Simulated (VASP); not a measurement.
AlB$_{2}$ (AlB2 type) relaxed at rising pressure, in one space group throughout; other phases were not tried. The pressures are those reached. All values below come from LDA (Ceperley-Alder, Perdew-Zunger), VASP's LDA PAW potentials (set 64) (plane waves; VASP).

```csv
P (GPa),V (Å³/atom),k-mesh
0.13,8.259,12×12×9
4.86,8.071,12×12×10
9.97,7.884,12×12×10
20.03,7.569,12×12×10
30.11,7.307,12×12×10
```

A change of mesh leaves a small step in the series.

Problem. Fit an equation of state and predict the volume at 44.99 GPa.

Solution. Least squares on the third-order Birch-Murnaghan form, P = (3B0/2)(y⁷ − y⁵)[1 + (3/4)(B′ − 4)(y² − 1)] with y = (V0/V)^(1/3), gives V0 = 8.266 Å³/atom, B0 = 192 GPa and B′ = 3.9, and so 6.982 Å³/atom. The run gave 6.989 Å³/atom, +0.1 % from the fit.

Pressures at which the relaxation failed are left out.

The compound is AlB2 in the AlB2 type structure. The electron count is odd and the run is not spin-polarised, which forces a metal.
